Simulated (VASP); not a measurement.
All values below come from LDA (Ceperley-Alder, Perdew-Zunger), VASP's LDA PAW potentials (set 64) (plane waves; VASP 6.6.1).

The input files of a VASP run:

### POSCAR
```
WO3
1
    5.2802022099     0.0000000000     0.0001697535
    0.0000000000     5.1895383195     0.0000000000
   -0.2004243469     0.0000000000     7.5829648553
W O
4 12
Direct
  0.7464023318   0.2660125014   0.7201509392
  0.2535976682   0.7339874986   0.2798490608
  0.2535976682   0.7660125014   0.7798490608
  0.7464023318   0.2339874986   0.2201509392
  0.4593599838   0.0337339996   0.2167399441
  0.5406400162   0.9662660004   0.7832600559
  0.5406400162   0.5337339996   0.2832600559
  0.4593599838   0.4662660004   0.7167399441
  0.2516292856   0.6843004320   0.0081527935
  0.7483707144   0.3156995680   0.9918472065
  0.7483707144   0.1843004320   0.4918472065
  0.2516292856   0.8156995680   0.5081527935
  0.0330068256   0.0382304564   0.7833781149
  0.9669931744   0.9617695436   0.2166218851
  0.9669931744   0.5382304564   0.7166218851
  0.0330068256   0.4617695436   0.2833781149
```

INCAR:
```
! general
SYSTEM  = WO3
PREC    = Accurate
ENCUT   = 520   ! plane-wave cut-off (eV)
LREAL   = Auto   ! projection in real space or not
LASPH   = .TRUE.

! electronic loop
EDIFF   = 1E-7
NELM    = 100
ALGO    = Normal
LMAXMIX = 6   ! l cut-off of mixed one-centre charges

! smearing
ISMEAR  = -5   ! tetrahedra, Bloechl

! ions
ISIF    = 2

! output
LWAVE   = .FALSE.
LCHARG  = .TRUE.
LORBIT  = 11   ! lm-projected
NEDOS   = 601

! other
LEFG    = .TRUE.
```

**KPOINTS**
```
Automatic mesh
0
Gamma
5 5 4
0 0 0
```

POTCAR, in this order: W_sv O (LDA.64 set). Program: vasp_std.

The run wrote:

**OSZICAR**
```
       N       E                     dE             d eps       ncg     rms          rms(c)
DAV:   1     0.150391642506E+04    0.15039E+04   -0.74247E+04  5248   0.177E+03
DAV:   2    -0.561253220514E+02   -0.15600E+04   -0.15014E+04  5716   0.519E+02
DAV:   3    -0.191106131484E+03   -0.13498E+03   -0.13336E+03  5732   0.157E+02
DAV:   4    -0.194439536245E+03   -0.33334E+01   -0.33178E+01  5760   0.260E+01
DAV:   5    -0.194506317488E+03   -0.66781E-01   -0.66645E-01  5696   0.371E+00    0.106E+02
DAV:   6    -0.161616632401E+03    0.32890E+02   -0.18150E+02  5792   0.629E+01    0.287E+01
DAV:   7    -0.160130030154E+03    0.14866E+01   -0.22751E+01  5264   0.213E+01    0.248E+01
DAV:   8    -0.159268221490E+03    0.86181E+00   -0.33399E+00  6028   0.102E+01    0.336E+00
DAV:   9    -0.159213861649E+03    0.54360E-01   -0.23690E-01  5824   0.270E+00    0.629E-01
DAV:  10    -0.159210903282E+03    0.29584E-02   -0.18899E-02  6108   0.690E-01    0.320E-01
DAV:  11    -0.159210833536E+03    0.69746E-04   -0.18598E-03  5772   0.205E-01    0.486E-02
DAV:  12    -0.159210837001E+03   -0.34648E-05   -0.11362E-04  5744   0.642E-02    0.406E-02
DAV:  13    -0.159210846219E+03   -0.92187E-05   -0.31193E-05  5676   0.263E-02    0.198E-02
DAV:  14    -0.159210844520E+03    0.16997E-05   -0.85777E-06  6076   0.172E-02    0.627E-03
DAV:  15    -0.159210844919E+03   -0.39929E-06   -0.24215E-06  5740   0.706E-03    0.303E-03
DAV:  16    -0.159210844958E+03   -0.38970E-07   -0.28841E-07  3532   0.277E-03
   1 F= -.15921084E+03 E0= -.15921084E+03  d E =0.000000E+00
```

**OUTCAR**
```
------------------------ aborting loop because EDIFF is reached ----------------------------------------
  FORCE on cell =-STRESS in cart. coord.  units (eV):
  Direction    XX          YY          ZZ          XY          YZ          ZX
  --------------------------------------------------------------------------------------
  Total       -0.0215892     -0.0831656      0.0267298      0.0000000      0.0000000      0.0068889
  in kB       -0.1664674     -0.6412620      0.2061048      0.0000000      0.0000000      0.0531181
  external PRESSURE =      -0.2005416 kB  Pullay stress =       0.0000000 kB
  volume of cell :      207.79
      direct lattice vectors                 reciprocal lattice vectors
     5.280202210  0.000000000  0.000169754     0.189386525  0.000000000  0.005005650
     0.000000000  5.189538320  0.000000000     0.000000000  0.192695369  0.000000000
    -0.200424347  0.000000000  7.582964855    -0.000004240  0.000000000  0.131874428
  FREE ENERGIE OF THE ION-ELECTRON SYSTEM (eV)
  ---------------------------------------------------
  free  energy   TOTEN  =      -159.2108449578 eV

  energy  without entropy=     -159.2108449578  energy(sigma->0) =     -159.21084496

 total charge

# of ion       s       p       d       tot
------------------------------------------
    1        2.411   6.571   3.116  12.099
    2        2.411   6.571   3.116  12.099
    3        2.411   6.571   3.116  12.099
    4        2.411   6.571   3.116  12.099
    5        1.562   3.499   0.000   5.061
    6        1.562   3.499   0.000   5.061
    7        1.562   3.499   0.000   5.061
    8        1.562   3.499   0.000   5.061
    9        1.566   3.481   0.000   5.047
   10        1.566   3.481   0.000   5.047
   11        1.566   3.481   0.000   5.047
   12        1.566   3.481   0.000   5.047
   13        1.562   3.498   0.000   5.061
   14        1.562   3.498   0.000   5.061
   15        1.562   3.498   0.000   5.061
   16        1.562   3.498   0.000   5.061
--------------------------------------------------
tot         28.408  68.198  12.465 109.071

 Electric field gradients after diagonalization (V/A^2)
 (convention: |V_zz| > |V_xx| > |V_yy|)
----------------------------------------------------------------------
 ion       V_xx      V_yy      V_zz     asymmetry (V_yy - V_xx)/ V_zz
----------------------------------------------------------------------
   1     -66.774   -30.566    97.341       0.372
   2     -66.774   -30.566    97.341       0.372
   3     -66.774   -30.566    97.341       0.372
   4     -66.774   -30.566    97.341       0.372
   5     -18.506   -14.128    32.635       0.134
   6     -18.506   -14.128    32.635       0.134
   7     -18.506   -14.128    32.635       0.134
   8     -18.506   -14.128    32.635       0.134
   9     -14.317    -7.821    22.138       0.293
  10     -14.317    -7.821    22.138       0.293
  11     -14.317    -7.821    22.138       0.293
  12     -14.317    -7.821    22.138       0.293
  13     -20.708    -8.087    28.795       0.438
  14     -20.708    -8.087    28.795       0.438
  15     -20.708    -8.087    28.795       0.438
  16     -20.708    -8.087    28.795       0.438
```
(Selected blocks of OUTCAR.)

### OUTCAR
```
 val. band max:        1.6089197701   @ k =   0.0000   0.0000   0.0000

 cond. band min:       3.1934993487   @ k =   0.0000   0.0000   0.0000


 Fermi energy:         1.6487971388

 k-point     1 :       0.0000    0.0000    0.0000
  band No.  band energies     occupation
      1     -72.2898      2.00000
      2     -72.2891      2.00000
      3     -72.2878      2.00000
      4     -72.2871      2.00000
      5     -36.9102      2.00000
      6     -36.8955      2.00000
      7     -36.8834      2.00000
      8     -36.8824      2.00000
      9     -36.8777      2.00000
     10     -36.8680      2.00000
     11     -36.8277      2.00000
     12     -36.8164      2.00000
     13     -36.7915      2.00000
     14     -36.7893      2.00000
     15     -36.7886      2.00000
     16     -36.7800      2.00000
     17     -16.3805      2.00000
     18     -16.0483      2.00000
     19     -15.5588      2.00000
     20     -15.4787      2.00000
     21     -15.4428      2.00000
     22     -15.3759      2.00000
     23     -14.3613      2.00000
     24     -14.2027      2.00000
     25     -14.2022      2.00000
     26     -14.1868      2.00000
     27     -14.1714      2.00000
     28     -14.1507      2.00000
     29      -5.1153      2.00000
     30      -5.1022      2.00000
     31      -5.0289      2.00000
     32      -4.8113      2.00000
     33      -4.8088      2.00000
     34      -4.4940      2.00000
     35      -3.8823      2.00000
     36      -3.7277      2.00000
     37      -3.7272      2.00000
     38      -3.7120      2.00000
     39      -2.0895      2.00000
     40      -2.0740      2.00000
     41      -1.5952      2.00000
     42      -1.4527      2.00000
     43      -1.0631      2.00000
     44      -0.9715      2.00000
     45      -0.9618      2.00000
     46      -0.9143      2.00000
     47      -0.8561      2.00000
     48      -0.7424      2.00000
     49      -0.5850      2.00000
     50      -0.4283      2.00000
     51      -0.2364      2.00000
...
```

Unless said otherwise, spin-orbit coupling is left out, though it shifts the bands of the heavy elements here.

The structure comes from a computed database's WO3 entry (P2_1/c); how it stands against other phases isn't given here. It was relaxed first.
